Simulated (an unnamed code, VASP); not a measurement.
## Cross-check of CaI2 between VASP and the unnamed code

Aim: how closely do two programs agree when they are given the same cell, functional and k mesh? The cell is taken from a series of runs on this material, whose earlier steps may have relaxed, scaled, displaced or heated it; both programs get it as it stands.

Method: plane waves, with VASP 6.6.1 beside it; LDA, in the unnamed code.

**1. The structure**

The cell holds 3 atoms: 1 Ca and 2 I. Cell: a = 4.346 Å, b = 4.346 Å, c = 30.400 Å, α = 90.0°, β = 90.0°, γ = 120.0°. Vacuum lies along c.

Structure file:

```cif
data_structure
_symmetry_space_group_name_H-M 'P 1'
_symmetry_Int_Tables_number 1
_cell_length_a 4.3461
_cell_length_b 4.3461
_cell_length_c 30.4000
_cell_angle_alpha 90.000
_cell_angle_beta 90.000
_cell_angle_gamma 120.000
_cell_volume 497.29
loop_
_atom_site_label
_atom_site_type_symbol
_atom_site_fract_x
_atom_site_fract_y
_atom_site_fract_z
_atom_site_occupancy
Ca1 Ca 0.00000 0.00000 0.32895 1
I2 I 0.33333 0.66667 0.38661 1
I3 I 0.66667 0.33333 0.27128 1
```

**2. VASP: zone-centre phonons, LDA**

Second derivatives magnify differences that forces hide, and they need a tight electronic threshold.

Lines of VASP's logs that name or quote its potential files are left out.

INCAR reads:

```
SYSTEM = CaI2
PREC = Accurate
ENCUT = 500
EDIFF = 1E-08
NELM = 120
ISMEAR = 0
SIGMA = 0.01
LREAL = .FALSE.
ALGO = Normal
GGA = PW92
NBANDS = 18
LORBIT = 11
LWAVE = .FALSE.
LCHARG = .FALSE.
ISIF = 2
IBRION = 8
LEPSILON = .TRUE.
LASPH = .TRUE.
GGA_COMPAT = .FALSE.
EFERMI = MIDGAP
NELMDL = -8
KPAR = 2
```

POSCAR reads:

```
CaI2
1.0
    4.3461205898      0.0000000000      0.0000000000
   -2.1730602949      3.7638508387      0.0000000000
    0.0000000000      0.0000000000     30.4000000000
Ca I
1 2
Direct
    0.0000000000      0.0000000000      0.3289473684
    0.3333333333      0.6666666667      0.3866146054
    0.6666666667      0.3333333333      0.2712801313
```

KPOINTS reads:

```
Automatic mesh
0
Gamma
6 6 1
0 0 0
```

PAW data sets: Ca_sv and I (LDA family, release 64).

Started as:

```console
> mpirun -np 2 vasp_std
```

Numbers of over 12 decimals in the logs are rounded to 6 here.

The log of the run:

```text
[banner, memory and clock lines left out]
running    2 mpi-ranks, on    1 nodes
 distrk:  each k-point on    1 cores,    2 groups
 distr:  one band on    1 cores,    1 groups

 POSCAR found type information on POSCAR CaI
 POSCAR found :  2 types and       3 ions
|                                                                             |
|               ----> ADVICE to this user running VASP <----                  |
|                                                                             |
|     You enforced a specific xc type in the INCAR file but a different       |
|     [... a line on the potential file left out ...]
|     I HOPE YOU KNOW WHAT YOU ARE DOING!                                     |
|                                                                             |

 LDA part: xc-table for (Slater(with rela. corr.)+PW92), standard interpolation
 POSCAR, INCAR and KPOINTS ok, starting setup
 FFT: planning ... GRIDC
 FFT: planning ... GRID_SOFT
 FFT: planning ... GRID
 WAVECAR not read
 entering main loop
       N       E                     dE             d eps       ncg     rms          rms(c)
DAV:   1     0.123926756506E+03    0.12393E+03   -0.91853E+03   356   0.883E+02
DAV:   2     0.364165104989E+01   -0.12029E+03   -0.11698E+03   344   0.172E+02
DAV:   3    -0.109627555617E+02   -0.14604E+02   -0.14578E+02   448   0.518E+01
DAV:   4    -0.112061659055E+02   -0.24341E+00   -0.24240E+00   376   0.857E+00
DAV:   5    -0.112220131603E+02   -0.15847E-01   -0.15829E-01   432   0.159E+00
DAV:   6    -0.112221964594E+02   -0.18330E-03   -0.18322E-03   360   0.205E-01
DAV:   7    -0.112222038816E+02   -0.74222E-05   -0.74214E-05   448   0.358E-02
DAV:   8    -0.112222040401E+02   -0.15844E-06   -0.15798E-06   360   0.548E-03    0.512E+00
DAV:   9    -0.110900387764E+02    0.13217E+00   -0.18983E-01   324   0.266E+00    0.284E+00
DAV:  10    -0.110521840823E+02    0.37855E-01   -0.17217E-01   360   0.246E+00    0.703E-01
DAV:  11    -0.110520434156E+02    0.14067E-03   -0.13194E-02   344   0.823E-01    0.315E-01
DAV:  12    -0.110521486187E+02   -0.10520E-03   -0.57278E-04   432   0.139E-01    0.139E-01
DAV:  13    -0.110526165935E+02   -0.46797E-03   -0.75348E-04   348   0.168E-01    0.298E-02
DAV:  14    -0.110527777288E+02   -0.16114E-03   -0.11337E-04   368   0.486E-02    0.426E-02
[...]
DAV:  22    -0.110539013203E+02   -0.30413E-05   -0.42062E-08   312   0.821E-04    0.193E-03
DAV:  23    -0.110539042896E+02   -0.29693E-05   -0.43113E-08   304   0.954E-04    0.282E-04
DAV:  24    -0.110539058185E+02   -0.15288E-05   -0.14450E-08   290   0.370E-04    0.116E-04
DAV:  25    -0.110539067198E+02   -0.90132E-06   -0.32974E-09   274   0.278E-04    0.705E-05
DAV:  26    -0.110539068889E+02   -0.16912E-06    0.51356E-09   320   0.102E-04    0.491E-05
DAV:  27    -0.110539070052E+02   -0.11632E-06    0.50314E-09   254   0.795E-05    0.750E-05
DAV:  28    -0.110539070185E+02   -0.13308E-07    0.55845E-09   240   0.278E-05    0.614E-06
DAV:  29    -0.110539070255E+02   -0.69647E-08    0.56252E-09   224   0.195E-05
   1 F= -.11053907E+02 E0= -.11053907E+02  d E =0.000000E+00
 Linear response reoptimize wavefunctions to high precision
DAV:   1    -0.110539070270E+02   -0.14784E-08    0.55898E-09   256   0.981E-06
DAV:   2    -0.110539070270E+02   -0.30923E-10    0.56081E-09   184   0.427E-06
DAV:   3    -0.110539070268E+02    0.17553E-09    0.56378E-09   154   0.278E-06
 Linear response G [H, r] |phi>, progress :
  Direction:   1
       N       E                     dE             d eps       ncg     rms
RMM:   1    -0.107665815558E+03   -0.10767E+03    0.63716E+02   486   0.150E+02
RMM:   2    -0.942690426270E+02    0.13397E+02   -0.32348E+01   468   0.316E+01
RMM:   3    -0.952624005204E+02   -0.99336E+00   -0.70639E+00   589   0.107E+01
RMM:   4    -0.954540721459E+02   -0.19167E+00   -0.21218E+00   630   0.429E+00
RMM:   5    -0.955019603356E+02   -0.47888E-01   -0.50511E-01   633   0.190E+00
RMM:   6    -0.955108279361E+02   -0.88676E-02   -0.11611E-01   639   0.884E-01
RMM:   7    -0.955132373101E+02   -0.24094E-02   -0.18575E-02   636   0.411E-01
RMM:   8    -0.955138075745E+02   -0.57026E-03   -0.15015E-02   642   0.204E-01
[...]
RMM:   9    -0.397208097714E+00   -0.41464E-05   -0.11656E-05  1145   0.851E-03    0.934E-04
RMM:  10    -0.397208050820E+00    0.46893E-07   -0.90058E-06  1180   0.576E-03    0.929E-04
RMM:  11    -0.397206455741E+00    0.15951E-05   -0.70460E-06  1124   0.439E-03    0.693E-04
RMM:  12    -0.397206014323E+00    0.44142E-06   -0.52281E-06  1204   0.339E-03    0.646E-04
RMM:  13    -0.397206618769E+00   -0.60445E-06   -0.42014E-06  1094   0.274E-03    0.773E-04
RMM:  14    -0.397205828947E+00    0.78982E-06   -0.28878E-06  1032   0.240E-03    0.593E-04
RMM:  15    -0.397206718738E+00   -0.88979E-06   -0.25947E-06  1008   0.202E-03    0.823E-04
RMM:  16    -0.397204460691E+00    0.22580E-05   -0.19744E-06   952   0.197E-03    0.299E-04
RMM:  17    -0.397203291307E+00    0.11694E-05   -0.14923E-06   984   0.156E-03    0.255E-04
RMM:  18    -0.397203053944E+00    0.23736E-06   -0.12886E-06   998   0.127E-03    0.288E-04
RMM:  19    -0.397203769726E+00   -0.71578E-06   -0.11240E-06   995   0.108E-03    0.224E-04
RMM:  20    -0.397204328822E+00   -0.55910E-06   -0.58066E-07  1047   0.894E-04    0.178E-04
[...]
Born effective charge ion    1 direction 1 :   2.426   0.000   0.000
 Linear response progress:
  Degree of freedom:   2/  4
       N       E                     dE             d eps       ncg     rms          rms(c)
RMM:   1    -0.473807714626E+00   -0.47381E+00    0.14904E+00   287   0.116E+01
RMM:   2    -0.444885312752E+00    0.28922E-01   -0.76182E-02   408   0.174E+00    0.211E-01
RMM:   3    -0.445773249240E+00   -0.88794E-03   -0.12981E-02   519   0.526E-01    0.151E-01
RMM:   4    -0.445801717443E+00   -0.28468E-04   -0.23841E-03   567   0.238E-01    0.404E-02
RMM:   5    -0.445865128212E+00   -0.63411E-04   -0.10791E-03   542   0.983E-02    0.380E-02
RMM:   6    -0.445752951027E+00    0.11218E-03   -0.81238E-05   573   0.398E-02    0.125E-02
RMM:   7    -0.445746609061E+00    0.63420E-05   -0.26605E-05   581   0.156E-02    0.127E-02
RMM:   8    -0.445694846323E+00    0.51763E-04   -0.10214E-05   544   0.115E-02    0.110E-03
RMM:   9    -0.445699226214E+00   -0.43799E-05   -0.13209E-05   616   0.488E-03    0.143E-03
RMM:  10    -0.445690862650E+00    0.83636E-05   -0.16396E-05   577   0.348E-03    0.247E-04
RMM:  11    -0.445689652383E+00    0.12103E-05   -0.85131E-06   593   0.223E-03    0.236E-04
RMM:  12    -0.445689609366E+00    0.43017E-07   -0.21946E-06   571   0.164E-03    0.192E-04
RMM:  13    -0.445689722858E+00   -0.11349E-06   -0.45948E-06   605   0.119E-03    0.150E-04
RMM:  14    -0.445690504140E+00   -0.78128E-06   -0.22743E-06   577   0.977E-04    0.211E-05
[...]
RMM:  25    -0.445690723232E+00   -0.14969E-07   -0.26388E-07   580   0.130E-04    0.147E-05
RMM:  26    -0.445690737311E+00   -0.14079E-07   -0.32819E-08   557   0.112E-04    0.117E-05
RMM:  27    -0.445690747810E+00   -0.10499E-07   -0.12006E-06   560   0.969E-05    0.970E-06
RMM:  28    -0.445690728354E+00    0.19456E-07   -0.41167E-07   523   0.861E-05    0.248E-06
RMM:  29    -0.445690721570E+00    0.67847E-08   -0.32286E-07   531   0.737E-05    0.393E-06
RMM:  30    -0.445690724155E+00   -0.25854E-08   -0.12951E-07   425   0.642E-05    0.434E-06
RMM:  31    -0.445690720460E+00    0.36952E-08   -0.38952E-07   417   0.567E-05    0.717E-06
RMM:  32    -0.445690722835E+00   -0.23756E-08    0.76736E-09   515   0.512E-05    0.637E-06
 first order change of Fermi-energy  -0.10935E-03
 force on displaced ion       1 direction 3 :   0.000  -0.000  -6.990
 Born effective charge ion    1 direction 3 :   0.000   0.000   0.496
 Linear response progress:
  Degree of freedom:   3/  4
       N       E                     dE             d eps       ncg     rms          rms(c)
RMM:   1    -0.850712421794E-01   -0.85071E-01    0.88589E-03  1761   0.109E+00
RMM:   2    -0.808681671472E-01    0.42031E-02   -0.86961E-03  1462   0.426E-01    0.531E-02
RMM:   3    -0.810569335214E-01   -0.18877E-03   -0.70647E-04  1557   0.113E-01    0.298E-02
RMM:   4    -0.811340936816E-01   -0.77160E-04   -0.89142E-05  1682   0.359E-02    0.269E-02
RMM:   5    -0.812874944066E-01   -0.15340E-03   -0.30127E-05  1453   0.243E-02    0.112E-02
RMM:   6    -0.812826909771E-01    0.48034E-05   -0.39973E-06  1719   0.859E-03    0.755E-03
RMM:   7    -0.812741536516E-01    0.85373E-05   -0.28638E-06  1768   0.350E-03    0.165E-03
RMM:   8    -0.812735192013E-01    0.63445E-06   -0.41792E-06  1810   0.153E-03    0.218E-03
RMM:   9    -0.812743983233E-01   -0.87912E-06   -0.22779E-06  1881   0.650E-04    0.283E-04
RMM:  10    -0.812750241434E-01   -0.62582E-06    0.21711E-06  1803   0.311E-04    0.938E-04
RMM:  11    -0.812745454239E-01    0.47872E-06    0.67884E-07  1847   0.146E-04    0.349E-04
RMM:  12    -0.812744206963E-01    0.12473E-06   -0.14569E-07  1883   0.670E-05    0.440E-05
RMM:  13    -0.812743507979E-01    0.69898E-07   -0.95052E-08  1871   0.306E-05    0.767E-05
RMM:  14    -0.812743841814E-01   -0.33383E-07   -0.66632E-08  1868   0.146E-05    0.271E-05
RMM:  15    -0.812743963916E-01   -0.12210E-07    0.92225E-09  1881   0.750E-06    0.516E-06
RMM:  16    -0.812744021557E-01   -0.57641E-08   -0.21698E-09  1698   0.409E-06    0.340E-06
 first order change of Fermi-energy   0.90252E-01
 force on displaced ion       2 direction 1 :  -2.113   0.000   0.000
 Born effective charge ion    2 direction 1 :  -1.223  -0.000   0.000
 Linear response progress:
  Degree of freedom:   4/  4
       N       E                     dE             d eps       ncg     rms          rms(c)
RMM:   1    -0.119453374268E+00   -0.11945E+00    0.18937E-02   606   0.108E+00
RMM:   2    -0.115657134902E+00    0.37962E-02   -0.80298E-03   508   0.409E-01    0.685E-02
RMM:   3    -0.115736200450E+00   -0.79066E-04   -0.57351E-04   488   0.115E-01    0.285E-02
RMM:   4    -0.115737739482E+00   -0.15390E-05   -0.68443E-05   544   0.371E-02    0.206E-02
RMM:   5    -0.115722758932E+00    0.14981E-04   -0.26129E-05   523   0.208E-02    0.585E-03
RMM:   6    -0.115711121956E+00    0.11637E-04   -0.35401E-06   585   0.825E-03    0.541E-03
RMM:   7    -0.115675988171E+00    0.35134E-04   -0.90509E-07   515   0.578E-03    0.196E-03
RMM:   8    -0.115675898059E+00    0.90112E-07    0.32844E-07   615   0.216E-03    0.128E-03
RMM:   9    -0.115674194751E+00    0.17033E-05    0.21832E-06   602   0.103E-03    0.291E-04
RMM:  10    -0.115673404012E+00    0.79074E-06    0.39338E-06   602   0.565E-04    0.293E-04
RMM:  11    -0.115672494465E+00    0.90955E-06    0.28698E-06   566   0.439E-04    0.767E-05
RMM:  12    -0.115672330214E+00    0.16425E-06    0.24983E-06   585   0.260E-04    0.560E-05
RMM:  13    -0.115672332570E+00   -0.23566E-08    0.10288E-06   561   0.254E-04    0.413E-05
RMM:  14    -0.115672368961E+00   -0.36391E-07    0.11810E-06   596   0.126E-04    0.222E-05
RMM:  15    -0.115672363859E+00    0.51020E-08    0.37202E-07   609   0.694E-05    0.901E-06
RMM:  16    -0.115672381732E+00   -0.17873E-07    0.39913E-07   606   0.333E-05    0.479E-06
RMM:  17    -0.115672402254E+00   -0.20523E-07    0.25612E-07   551   0.275E-05    0.492E-06
RMM:  18    -0.115672407561E+00   -0.53067E-08    0.17396E-07   608   0.126E-05    0.443E-06
RMM:  19    -0.115672418879E+00   -0.11318E-07    0.37011E-08   537   0.110E-05    0.145E-06
RMM:  20    -0.115672420521E+00   -0.16418E-08   -0.69754E-09   577   0.583E-06    0.143E-06
 first order change of Fermi-energy  -0.10079E+00
 force on displaced ion       2 direction 3 :   0.000  -0.000  -3.736
 Born effective charge ion    2 direction 3 :   0.000   0.000  -0.248
 Born effective charges drift removed
 Linear response finished
```

[end of part 1 of 2]

[Lines on the potential files, build, host, timing and source positions are cut from VASP's logs without a mark.]

[Logs are printed without paths, hosts, clocks, repeated set-up lines and the standing remarks that a program may print on its own settings, such as how far it seeks lower states.]

[Hosts, paths, dates, database ids (printed as entryN), source tags and the programs' standing remarks are cut or masked in the printed files.]

[VASP runs that did not converge can be left out without a line of their own.]
